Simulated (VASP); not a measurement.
Output of a VASP run:

File OSZICAR:
```
       N       E                     dE             d eps       ncg     rms          rms(c)
DAV:   1     0.223222338974E+02    0.22322E+02   -0.32712E+03  7888   0.622E+02
DAV:   2    -0.125120916164E+02   -0.34834E+02   -0.32144E+02  7646   0.139E+02
DAV:   3    -0.132792091922E+02   -0.76712E+00   -0.75750E+00  9092   0.252E+01
DAV:   4    -0.132891453158E+02   -0.99361E-02   -0.99320E-02  8594   0.271E+00
DAV:   5    -0.132893817466E+02   -0.23643E-03   -0.23642E-03  9030   0.441E-01    0.152E+01
DAV:   6    -0.143808753868E+02   -0.10915E+01   -0.36508E+01  9033   0.874E+01    0.140E+01
DAV:   7    -0.123680643894E+02    0.20128E+01   -0.19159E+01  8936   0.551E+01    0.367E+00
DAV:   8    -0.123562998590E+02    0.11765E-01   -0.34646E-01  8955   0.610E+00    0.182E+00
DAV:   9    -0.123536799012E+02    0.26200E-02   -0.29002E-02  9821   0.190E+00    0.108E+00
DAV:  10    -0.123527645848E+02    0.91532E-03   -0.60520E-03  9704   0.712E-01    0.381E-01
DAV:  11    -0.123532756685E+02   -0.51108E-03   -0.15442E-03  9608   0.406E-01    0.194E-01
DAV:  12    -0.123534113321E+02   -0.13566E-03   -0.92085E-04 10678   0.296E-01    0.764E-02
DAV:  13    -0.123534006919E+02    0.10640E-04   -0.31174E-05  8710   0.601E-02    0.267E-02
DAV:  14    -0.123533987154E+02    0.19765E-05   -0.95357E-06  8734   0.413E-02    0.944E-03
DAV:  15    -0.123534002688E+02   -0.15535E-05   -0.27037E-06  4033   0.218E-02    0.326E-03
DAV:  16    -0.123534002403E+02    0.28534E-07   -0.27867E-07  3904   0.662E-03
   1 F= -.12353400E+02 E0= -.12352361E+02  d E =-.207871E-02  mag=     0.5812
```

OUTCAR:
```
------------------------ aborting loop because EDIFF is reached ----------------------------------------
  FORCE on cell =-STRESS in cart. coord.  units (eV):
  Direction    XX          YY          ZZ          XY          YZ          ZX
  --------------------------------------------------------------------------------------
  Total        0.8756869      1.8197003      1.8270950     -0.1404564      0.0026275     -0.0250904
  in kB       60.8946419    126.5406585    127.0548811     -9.7672385      0.1827119     -1.7447719
  external PRESSURE =     104.8300605 kB  Pullay stress =       0.0000000 kB
  volume of cell :       23.04
      direct lattice vectors                 reciprocal lattice vectors
     2.845510000  0.000000000  0.000000000     0.351430851  0.000000000  0.000000000
     0.000000000  2.845510000  0.000000000     0.000000000  0.351430851  0.000000000
     0.000000000  0.000000000  2.845510000     0.000000000  0.000000000  0.351430851
 POSITION                                       TOTAL-FORCE (eV/Angst)
 -----------------------------------------------------------------------------------
      2.71882      0.01110      0.00198         2.180904     -0.232257     -0.041477
      1.54944      1.41165      1.42077        -2.180904      0.232257      0.041477
 -----------------------------------------------------------------------------------
    total drift:                               -0.000053      0.000645      0.000091
  FREE ENERGIE OF THE ION-ELECTRON SYSTEM (eV)
  ---------------------------------------------------
  free  energy   TOTEN  =       -12.3534002403 eV

  energy  without entropy=      -12.3513215326  energy(sigma->0) =      -12.35236089

 total charge

# of ion       s       p       d       tot
------------------------------------------
    1        0.416   0.465   0.000   0.881
    2        0.451   0.531   6.531   7.513
--------------------------------------------------
tot          0.867   0.996   6.531   8.394

 magnetization (x)

# of ion       s       p       d       tot
------------------------------------------
    1       -0.006  -0.013   0.000  -0.019
    2        0.000   0.007   0.604   0.611
--------------------------------------------------
tot         -0.006  -0.006   0.604   0.592
```
(Selected blocks of OUTCAR.)

File POSCAR:
```
AlFe
1
    2.8455100000     0.0000000000     0.0000000000
    0.0000000000     2.8455100000     0.0000000000
    0.0000000000     0.0000000000     2.8455100000
Al Fe
1 1
Direct
 -0.0445220000   0.0039020000   0.0006960000
  0.5445220000   0.4960980000   0.4993040000
```

### Question
Write an INCAR and KPOINTS that could have produced this output.

### Answer
Several could match; the one computed here: the input of the run itself, PBE GGA, plane waves, VASP's PBE PAW potentials (set 64).

INCAR:
```
SIGMA=0.05   # width (eV)
LWAVE=.FALSE.
LMAXMIX=4   # l cut-off of mixed one-centre charges
GGA=PE   # PBE
LORBIT=11
LCHARG=.FALSE.
SYSTEM=AlFe
ALGO=Normal
EDIFF=1E-6   # SCF stop (eV)
ISMEAR=0   # Gaussian
PREC=Accurate
ISPIN=2   # spin-polarised
NELM=100
LREAL=.FALSE.
ENCUT=300   # plane-wave cut-off (eV)
LASPH=.TRUE.
ISIF=2   # forces and stress, cell fixed
```

**KPOINTS**
```
Automatic mesh
0
Gamma
7 7 7
0 0 0
```

POTCAR, in this order: Al Fe (PBE.64 set). Program: vasp_std. The INCAR's line for the spin-polarised start is left out here.

At this cut-off the stress carries a Pulay error, which pulls relaxed volumes low. The run has a spin-polarised start.

The structure comes from a computed database's AlFe entry; how it stands against other phases isn't given here. The cell was not relaxed at this level, atoms are displaced from their ideal sites.
